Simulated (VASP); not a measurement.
# WSe2: structure and properties in VASP, part 7 of 12

What structure and properties does r2SCAN + rVV10 give WSe2, and how near are they to the measured ones? The start is a cell from a database of measured crystal structures.

VASP 6.6.1, plane waves and PAW; the level of theory is named at each step.

So far, gap on the k-mesh (eV): step 2 (relaxing cell and atoms (r2SCAN + rVV10)) 1.24; step 6 (density of states (r2SCAN + rVV10)) 1.17; step 8 (volume scan with r2SCAN + rVV10) 1.22.

The database entry behind the starting cell differs from later determinations by our own check (a about 0.2 % long), so it need not match the best structure at ambient conditions.

## (9) Volume scan with r2SCAN + rVV10 (run 2)

Level of this step: r2SCAN with rVV10; plane waves and PAW (W, Se) (VASP).

INCAR

```
SYSTEM = WSe2
PREC = Accurate
ENCUT = 400
EDIFF = 1E-06
NELM = 100
ISMEAR = 0
SIGMA = 0.05
LREAL = .FALSE.
ALGO = Normal
METAGGA = R2SCAN
LUSE_VDW = .TRUE.
IVDW_NL = 2
BPARAM = 11.95
CPARAM = 0.0093
LASPH = .TRUE.
NBANDS = 24
LORBIT = 11
LWAVE = .FALSE.
LCHARG = .FALSE.
KPAR = 4
ISIF = 2
```

POSCAR

```
WSe2
1.0
    3.2526204394      0.0000000000      0.0000000000
   -1.6263102197      2.8168519294      0.0000000000
    0.0000000000      0.0000000000     12.9813899113
W Se
2 4
Direct
    0.3333333333      0.6666666667      0.2500000000
    0.6666666667      0.3333333333      0.7500000000
    0.3333333333      0.6666666667      0.6234663120
    0.6666666667      0.3333333333      0.1234663120
    0.3333333333      0.6666666667      0.8765336880
    0.6666666667      0.3333333333      0.3765336880
```

KPOINTS

```
Automatic mesh
0
Gamma
9 9 2
0 0 0
```

The projector-augmented-wave data sets are W and Se (PBE family, release 64).

The run is started by

```console
> mpirun -np 4 vasp_std
```

Output:

```text
[... set-up lines as in an earlier step ...]
 entering main loop
       N       E                     dE             d eps       ncg     rms          rms(c)
Total rVV10 correction in eV:      0.6928570    50.8315464
Total rVV10 correction in eV:      0.6928570    50.8315464
Total rVV10 correction in eV:      0.6928570    50.8315464
Total rVV10 correction in eV:      0.6928570    50.8315464
DAV:   1     0.466369157731E+02    0.46637E+02   -0.14085E+04  1152   0.110E+03
DAV:   2    -0.154861671654E+03   -0.20150E+03   -0.19457E+03  1592   0.249E+02
DAV:   3    -0.167684059169E+03   -0.12822E+02   -0.12730E+02  1544   0.644E+01
DAV:   4    -0.167900998411E+03   -0.21694E+00   -0.21644E+00  1504   0.882E+00
DAV:   5    -0.167906601369E+03   -0.56030E-02   -0.56000E-02  1592   0.120E+00    0.314E+01
Total rVV10 correction in eV:      0.6957835    50.8315464
Total rVV10 correction in eV:      0.6957835    50.8315464
Total rVV10 correction in eV:      0.6957835    50.8315464
Total rVV10 correction in eV:      0.6957835    50.8315464
DAV:   6    -0.163180973611E+03    0.47256E+01   -0.83131E+00  1600   0.148E+01    0.140E+01
Total rVV10 correction in eV:      0.6973432    50.8315465
Total rVV10 correction in eV:      0.6973432    50.8315465
Total rVV10 correction in eV:      0.6973432    50.8315465
Total rVV10 correction in eV:      0.6973432    50.8315465
DAV:   7    -0.163079411438E+03    0.10156E+00   -0.40821E+00  1568   0.116E+01    0.894E+00
Total rVV10 correction in eV:      0.7049511    50.8315465
Total rVV10 correction in eV:      0.7049511    50.8315465
Total rVV10 correction in eV:      0.7049511    50.8315465
Total rVV10 correction in eV:      0.7049511    50.8315465
DAV:   8    -0.162924790555E+03    0.15462E+00   -0.59646E-01  1592   0.506E+00    0.954E-01
Total rVV10 correction in eV:      0.7077719    50.8315465
Total rVV10 correction in eV:      0.7077719    50.8315465
Total rVV10 correction in eV:      0.7077719    50.8315465
Total rVV10 correction in eV:      0.7077719    50.8315465
DAV:   9    -0.162923742314E+03    0.10482E-02   -0.61749E-02  1496   0.146E+00    0.882E-01
Total rVV10 correction in eV:      0.7112980    50.8315465
Total rVV10 correction in eV:      0.7112980    50.8315465
Total rVV10 correction in eV:      0.7112980    50.8315465
Total rVV10 correction in eV:      0.7112980    50.8315465
DAV:  10    -0.162925836952E+03   -0.20946E-02   -0.13345E-02  1424   0.668E-01    0.253E-01
Total rVV10 correction in eV:      0.7106567    50.8315465
Total rVV10 correction in eV:      0.7106567    50.8315465
Total rVV10 correction in eV:      0.7106567    50.8315465
Total rVV10 correction in eV:      0.7106567    50.8315465
DAV:  11    -0.162925676696E+03    0.16026E-03   -0.64552E-04  1496   0.164E-01    0.378E-01
Total rVV10 correction in eV:      0.7113442    50.8315465
Total rVV10 correction in eV:      0.7113442    50.8315465
Total rVV10 correction in eV:      0.7113442    50.8315465
Total rVV10 correction in eV:      0.7113442    50.8315465
DAV:  12    -0.162925723069E+03   -0.46373E-04   -0.23440E-04  1552   0.100E-01    0.686E-02
Total rVV10 correction in eV:      0.7112181    50.8315465
Total rVV10 correction in eV:      0.7112181    50.8315465
Total rVV10 correction in eV:      0.7112181    50.8315465
Total rVV10 correction in eV:      0.7112181    50.8315465
DAV:  13    -0.162925728271E+03   -0.52019E-05   -0.48968E-05  1528   0.428E-02    0.296E-02
Total rVV10 correction in eV:      0.7112399    50.8315465
Total rVV10 correction in eV:      0.7112399    50.8315465
Total rVV10 correction in eV:      0.7112399    50.8315465
Total rVV10 correction in eV:      0.7112399    50.8315465
DAV:  14    -0.162925728715E+03   -0.44363E-06   -0.34971E-06  1472   0.121E-02
Total rVV10 correction in eV:      0.7112344    50.8315465
Total rVV10 correction in eV:      0.7112344    50.8315465
Total rVV10 correction in eV:      0.7112344    50.8315465
Total rVV10 correction in eV:      0.7112344    50.8315465
Total rVV10 correction in eV:      0.7112527    50.8315465
Total rVV10 correction in eV:      0.7112527    50.8315465
Total rVV10 correction in eV:      0.7112527    50.8315465
Total rVV10 correction in eV:      0.7112527    50.8315465
   1 F= -.16292573E+03 E0= -.16292573E+03  d E =-.923614E-15
```

Wall time 1.7 min (4 MPI ranks of Intel Xeon 6975P-C (Granite Rapids), shared host); peak memory 1.8 GiB.

OUTCAR, selected parts (step 9):

```text
   ENCUT  =  400.0 eV  29.40 Ry    5.42 a.u.   5.30  5.30 21.17*2*pi/ulx,y,z

   NELECT =      36.0000    total number of electrons

 E-fermi :   5.6145

 k-point     1 :       0.0000    0.0000    0.0000
  band No.  band energies     occupation
    ...
     14       3.6316      2.00000
     15       3.6316      2.00000
     16       4.0736      2.00000
     17       4.1636      2.00000
     18       5.3597      2.00000
     19       8.2481      0.00000
     20       8.2481      0.00000
     21       8.2916      0.00000
     22       8.2917      0.00000
     23       8.4044      0.00000
    ...

  Total        4.6131649      4.6131649      5.3222471      0.0000000      0.0000000      0.0000000
  in kB       62.1428206     62.1428206     71.6946936      0.0000000      0.0000000      0.0000000
  external PRESSURE =      65.3267783 kB  Pullay stress =       0.0000000 kB

 POSITION                                       TOTAL-FORCE (eV/Angst)
 -----------------------------------------------------------------------------------
     -0.00000      1.87790      3.24535        -0.000000      0.000000      0.000000
      1.62631      0.93895      9.73604         0.000000      0.000000      0.000000
     -0.00000      1.87790      8.09346        -0.000000      0.000000     -0.745958
      1.62631      0.93895      1.60276         0.000000     -0.000000     -0.745958
     -0.00000      1.87790     11.37863         0.000000      0.000000      0.745958
      1.62631      0.93895      4.88793        -0.000000      0.000000      0.745958
 -----------------------------------------------------------------------------------
    total drift:                               -0.000000      0.000000     -0.000000

  FREE ENERGIE OF THE ION-ELECTRON SYSTEM (eV)
  ---------------------------------------------------
  free  energy   TOTEN  =      -162.9257287147 eV

  energy  without entropy=     -162.9257287147  energy(sigma->0) =     -162.92572871

[... 4 parts as in an earlier step ...]

[... 12 further parts left out ...]
```

This step gave:

```
free energy (TOTEN)            : -162.9257 eV
Fermi energy                   : 5.614 eV
pressure                       : 6.533 GPa
gap on the k-mesh              : 1.230 eV
least direct gap on the k-mesh : 1.707 eV
```

Force by atom:

| atom | x (eV/Å) | y (eV/Å) | z (eV/Å) | size |
| --- | --- | --- | --- | --- |
| W1 | 0.000 | 0.000 | 0.000 | 0.000 |
| W2 | 0.000 | 0.000 | 0.000 | 0.000 |
| Se3 | 0.000 | 0.000 | -0.746 | 0.746 |
| Se4 | 0.000 | 0.000 | -0.746 | 0.746 |
| Se5 | 0.000 | 0.000 | 0.746 | 0.746 |
| Se6 | 0.000 | 0.000 | 0.746 | 0.746 |

The pressure falls from 10.36 to 6.53 GPa.

The run ends at a pressure of 6.53 GPa, with forces up to 0.75 eV/Å.

## (10) Volume scan with r2SCAN + rVV10 (run 3)

INCAR is that of step 9.

Edit POSCAR of step 9 so:

```diff
@@ -2,5 +2,5 @@
 1.0
-    3.2526204394      0.0000000000      0.0000000000
-   -1.6263102197      2.8168519294      0.0000000000
-    0.0000000000      0.0000000000     12.9813899113
+    3.2750530133      0.0000000000      0.0000000000
+   -1.6375265067      2.8362791083      0.0000000000
+    0.0000000000      0.0000000000     13.0709195674
 W Se
```

KPOINTS is that of step 9.

The run is started by

```console
> mpirun -np 4 vasp_std
```

Output:

```text
[... set-up lines as in an earlier step ...]
 entering main loop
       N       E                     dE             d eps       ncg     rms          rms(c)
Total rVV10 correction in eV:      0.7078159    50.8315464
Total rVV10 correction in eV:      0.7078159    50.8315464
Total rVV10 correction in eV:      0.7078159    50.8315464
Total rVV10 correction in eV:      0.7078159    50.8315464
DAV:   1     0.460333289517E+02    0.46033E+02   -0.14021E+04  1152   0.110E+03
DAV:   2    -0.154644017568E+03   -0.20068E+03   -0.19221E+03  1584   0.250E+02
DAV:   3    -0.167869839000E+03   -0.13226E+02   -0.13132E+02  1536   0.657E+01
DAV:   4    -0.168104743073E+03   -0.23490E+00   -0.23424E+00  1536   0.914E+00
DAV:   5    -0.168110439928E+03   -0.56969E-02   -0.56924E-02  1544   0.121E+00    0.302E+01
Total rVV10 correction in eV:      0.7102937    50.8315461
Total rVV10 correction in eV:      0.7102937    50.8315461
Total rVV10 correction in eV:      0.7102937    50.8315461
Total rVV10 correction in eV:      0.7102937    50.8315461
[...]
Total rVV10 correction in eV:      0.7249691    50.8315461
DAV:  12    -0.163000820029E+03   -0.39377E-04   -0.23202E-04  1584   0.102E-01    0.612E-02
Total rVV10 correction in eV:      0.7248205    50.8315461
Total rVV10 correction in eV:      0.7248205    50.8315461
Total rVV10 correction in eV:      0.7248205    50.8315461
Total rVV10 correction in eV:      0.7248205    50.8315461
DAV:  13    -0.163000825877E+03   -0.58482E-05   -0.41695E-05  1504   0.397E-02    0.296E-02
Total rVV10 correction in eV:      0.7248413    50.8315461
Total rVV10 correction in eV:      0.7248413    50.8315461
Total rVV10 correction in eV:      0.7248413    50.8315461
Total rVV10 correction in eV:      0.7248413    50.8315461
DAV:  14    -0.163000826141E+03   -0.26385E-06   -0.33242E-06  1408   0.118E-02
Total rVV10 correction in eV:      0.7248357    50.8315461
Total rVV10 correction in eV:      0.7248357    50.8315461
Total rVV10 correction in eV:      0.7248357    50.8315461
Total rVV10 correction in eV:      0.7248357    50.8315461
Total rVV10 correction in eV:      0.7248524    50.8315461
Total rVV10 correction in eV:      0.7248524    50.8315461
Total rVV10 correction in eV:      0.7248524    50.8315461
Total rVV10 correction in eV:      0.7248524    50.8315461
   1 F= -.16300083E+03 E0= -.16300083E+03  d E =-.220649E-11
```

It took 1.8 min on 4 MPI ranks; peak memory 1.8 GiB.

Parts of OUTCAR (step 10):

```text
  Total        2.2506957      2.2506957      2.5618646     -0.0000000     -0.0000000     -0.0000000
  in kB       29.6998270     29.6998270     33.8059625     -0.0000000     -0.0000000     -0.0000000
  external PRESSURE =      31.0685389 kB  Pullay stress =       0.0000000 kB

 POSITION                                       TOTAL-FORCE (eV/Angst)
 -----------------------------------------------------------------------------------
     -0.00000      1.89085      3.26773        -0.000000     -0.000000      0.000000
      1.63753      0.94543      9.80319        -0.000000      0.000000      0.000000
     -0.00000      1.89085      8.14928        -0.000000      0.000000     -0.358011
      1.63753      0.94543      1.61382        -0.000000      0.000000     -0.358011
     -0.00000      1.89085     11.45710         0.000000     -0.000000      0.358011
      1.63753      0.94543      4.92164         0.000000      0.000000      0.358011
 -----------------------------------------------------------------------------------
    total drift:                               -0.000000      0.000000     -0.000000

  FREE ENERGIE OF THE ION-ELECTRON SYSTEM (eV)
  ---------------------------------------------------
  free  energy   TOTEN  =      -163.0008261412 eV

  energy  without entropy=     -163.0008261412  energy(sigma->0) =     -163.00082614

[... 1 part as in an earlier step ...]

[... 2 further parts left out ...]
[key lines of the parts left out:]
E-fermi :   5.3377
```

The pressure falls from 6.53 to 3.11 GPa.

The run ends at a pressure of 3.11 GPa, with forces up to 0.36 eV/Å.

## (11) Volume scan with r2SCAN + rVV10 (run 4)

INCAR is that of step 10.

Edit POSCAR of step 10 so:

```diff
@@ -2,5 +2,5 @@
 1.0
-    3.2750530133      0.0000000000      0.0000000000
-   -1.6375265067      2.8362791083      0.0000000000
-    0.0000000000      0.0000000000     13.0709195674
+    3.2971824212      0.0000000000      0.0000000000
+   -1.6485912106      2.8554437377      0.0000000000
+    0.0000000000      0.0000000000     13.1592392706
 W Se
```

KPOINTS is that of step 10.

The run is started by

```console
> mpirun -np 4 vasp_std
```

Output:

```text
[... set-up lines as in an earlier step ...]
 entering main loop
       N       E                     dE             d eps       ncg     rms          rms(c)
Total rVV10 correction in eV:      0.7225906    50.8315464
Total rVV10 correction in eV:      0.7225906    50.8315464
Total rVV10 correction in eV:      0.7225906    50.8315464
Total rVV10 correction in eV:      0.7225906    50.8315464
[... 5 cycles as in an earlier step ...]
Total rVV10 correction in eV:      0.7246450    50.8315459
Total rVV10 correction in eV:      0.7246450    50.8315459
Total rVV10 correction in eV:      0.7246450    50.8315459
Total rVV10 correction in eV:      0.7246450    50.8315459
[... 1 cycle as in an earlier step ...]
Total rVV10 correction in eV:      0.7235316    50.8315459
Total rVV10 correction in eV:      0.7235316    50.8315459
Total rVV10 correction in eV:      0.7235316    50.8315459
Total rVV10 correction in eV:      0.7235316    50.8315459
[... 1 cycle as in an earlier step ...]
Total rVV10 correction in eV:      0.7309531    50.8315459
Total rVV10 correction in eV:      0.7309531    50.8315459
[...]
Total rVV10 correction in eV:      0.7384050    50.8315459
Total rVV10 correction in eV:      0.7384050    50.8315459
Total rVV10 correction in eV:      0.7384050    50.8315459
Total rVV10 correction in eV:      0.7384050    50.8315459
[... 1 cycle as in an earlier step ...]
Total rVV10 correction in eV:      0.7382195    50.8315459
Total rVV10 correction in eV:      0.7382195    50.8315459
Total rVV10 correction in eV:      0.7382195    50.8315459
Total rVV10 correction in eV:      0.7382195    50.8315459
[... 1 cycle as in an earlier step ...]
Total rVV10 correction in eV:      0.7382351    50.8315459
Total rVV10 correction in eV:      0.7382351    50.8315459
Total rVV10 correction in eV:      0.7382351    50.8315459
Total rVV10 correction in eV:      0.7382351    50.8315459
[... 1 cycle as in an earlier step ...]
Total rVV10 correction in eV:      0.7382367    50.8315459
Total rVV10 correction in eV:      0.7382367    50.8315459
Total rVV10 correction in eV:      0.7382367    50.8315459
Total rVV10 correction in eV:      0.7382367    50.8315459
Total rVV10 correction in eV:      0.7382536    50.8315459
Total rVV10 correction in eV:      0.7382536    50.8315459
Total rVV10 correction in eV:      0.7382536    50.8315459
Total rVV10 correction in eV:      0.7382536    50.8315459
   1 F= -.16302577E+03 E0= -.16302577E+03  d E =-.395246E-13
```

Elapsed: 1.9 min, on 4 MPI ranks; peak memory 1.8 GiB.

OUTCAR, selected parts (step 11):

```text
[... 6 parts as in an earlier step ...]

[... 1 further part left out ...]
[key lines of the parts left out:]
E-fermi :   5.1340
```

The pressure falls from 3.11 to 0.03 GPa.

The run ends at a pressure of 0.03 GPa, with forces up to 4.0e-4 eV/Å.

## (12) Volume scan with r2SCAN + rVV10 (run 5)

INCAR is that of step 11.

Edit POSCAR of step 11 so:

```diff
@@ -2,5 +2,5 @@
 1.0
-    3.2971824212      0.0000000000      0.0000000000
-   -1.6485912106      2.8554437377      0.0000000000
-    0.0000000000      0.0000000000     13.1592392706
+    3.3190187027      0.0000000000      0.0000000000
+   -1.6595093514      2.8743545122      0.0000000000
+    0.0000000000      0.0000000000     13.2463890903
 W Se
```

KPOINTS is that of step 11.

The run is started by

```console
> mpirun -np 4 vasp_std
```

Output:

```text
[... set-up lines as in an earlier step ...]
 entering main loop
       N       E                     dE             d eps       ncg     rms          rms(c)
Total rVV10 correction in eV:      0.7371799    50.8315464
Total rVV10 correction in eV:      0.7371799    50.8315464
Total rVV10 correction in eV:      0.7371799    50.8315464
Total rVV10 correction in eV:      0.7371799    50.8315464
DAV:   1     0.399215405366E+02    0.39922E+02   -0.13902E+04  1152   0.109E+03
DAV:   2    -0.156019357296E+03   -0.19594E+03   -0.18892E+03  1608   0.240E+02
DAV:   3    -0.168146764866E+03   -0.12127E+02   -0.11799E+02  1520   0.602E+01
DAV:   4    -0.168384712734E+03   -0.23795E+00   -0.23735E+00  1632   0.878E+00
DAV:   5    -0.168387918441E+03   -0.32057E-02   -0.32032E-02  1520   0.896E-01    0.279E+01
Total rVV10 correction in eV:      0.7388518    50.8315461
Total rVV10 correction in eV:      0.7388518    50.8315461
Total rVV10 correction in eV:      0.7388518    50.8315461
Total rVV10 correction in eV:      0.7388518    50.8315461
[...]
Total rVV10 correction in eV:      0.7516095    50.8315461
DAV:  12    -0.163005672933E+03   -0.38183E-05   -0.27861E-04  1656   0.113E-01    0.390E-02
Total rVV10 correction in eV:      0.7514264    50.8315461
Total rVV10 correction in eV:      0.7514264    50.8315461
Total rVV10 correction in eV:      0.7514264    50.8315461
Total rVV10 correction in eV:      0.7514264    50.8315461
DAV:  13    -0.163005677835E+03   -0.49021E-05   -0.26231E-05  1584   0.332E-02    0.304E-02
Total rVV10 correction in eV:      0.7514466    50.8315461
Total rVV10 correction in eV:      0.7514466    50.8315461
Total rVV10 correction in eV:      0.7514466    50.8315461
Total rVV10 correction in eV:      0.7514466    50.8315461
DAV:  14    -0.163005677799E+03    0.36084E-07   -0.35805E-06  1400   0.115E-02
Total rVV10 correction in eV:      0.7514485    50.8315461
Total rVV10 correction in eV:      0.7514485    50.8315461
Total rVV10 correction in eV:      0.7514485    50.8315461
Total rVV10 correction in eV:      0.7514485    50.8315461
Total rVV10 correction in eV:      0.7514603    50.8315461
Total rVV10 correction in eV:      0.7514603    50.8315461
Total rVV10 correction in eV:      0.7514603    50.8315461
Total rVV10 correction in eV:      0.7514603    50.8315461
   1 F= -.16300568E+03 E0= -.16300568E+03  d E =-.154099E-10
```

It took 90 s on 4 MPI ranks; peak memory 1.8 GiB; 5.9 min of CPU time.

Parts of OUTCAR (step 12):

```text
  Total       -2.0037134     -2.0037134     -2.4246553      0.0000000      0.0000000      0.0000000
  in kB      -25.4037977    -25.4037977    -30.7406504      0.0000000      0.0000000      0.0000000
  external PRESSURE =     -27.1827486 kB  Pullay stress =       0.0000000 kB

 POSITION                                       TOTAL-FORCE (eV/Angst)
 -----------------------------------------------------------------------------------
     -0.00000      1.91624      3.31160        -0.000000      0.000000      0.000000
      1.65951      0.95812      9.93479         0.000000     -0.000000      0.000000
     -0.00000      1.91624      8.25868        -0.000000      0.000000      0.331071
      1.65951      0.95812      1.63548         0.000000     -0.000000      0.331071
     -0.00000      1.91624     11.61091        -0.000000     -0.000000     -0.331071
      1.65951      0.95812      4.98771         0.000000      0.000000     -0.331071
 -----------------------------------------------------------------------------------
    total drift:                               -0.000000      0.000000     -0.000000

  FREE ENERGIE OF THE ION-ELECTRON SYSTEM (eV)
  ---------------------------------------------------
  free  energy   TOTEN  =      -163.0056777988 eV

  energy  without entropy=     -163.0056777988  energy(sigma->0) =     -163.00567780

[... 1 part as in an earlier step ...]

[... 2 further parts left out ...]
[key lines of the parts left out:]
E-fermi :   4.8824
```

The pressure falls from 0.03 to -2.72 GPa.

The run ends at a pressure of -2.72 GPa, with forces up to 0.33 eV/Å.

(Continued in part 8 of 12.)

[Lines on the potential files, build, host, timing and source positions are cut from VASP's logs without a mark.]

[Logs are printed without paths, hosts, clocks, repeated set-up lines and the standing remarks that a program may print on its own settings, such as how far it seeks lower states.]

[Hosts, paths, dates, database ids (printed as entryN), source tags and the programs' standing remarks are cut or masked in the printed files.]

[A measured line is paired with the nearest computed mode of its activity, which favours agreement.]

[In band tables of VASP the shares of atoms and orbitals are scaled to a sum of 1 inside the atoms' spheres.]
